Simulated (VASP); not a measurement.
Level of theory: PBEsol GGA, VASP's PBE PAW potentials (set 64) (plane waves; VASP).

Gaps are without spin-orbit coupling.

```json
{
 "volume_per_atom": "20.04 Å³/atom",
 "band gap (over mesh and band path)": "1.45 eV",
 "smallest direct gap (over mesh and band path)": "1.83 eV",
 "hill_bulk_modulus": "85.7 GPa",
 "hill_shear_modulus": "53.4 GPa"
}
```

Question: Which relaxed crystal gives these values?
A) MgTe, F-43m (216)
B) Cd2SeS, P3m1 (156)
C) GaP, F-43m (216)
D) BaTiO3, R3m (160)

Answer: C, GaP, F-43m (216)
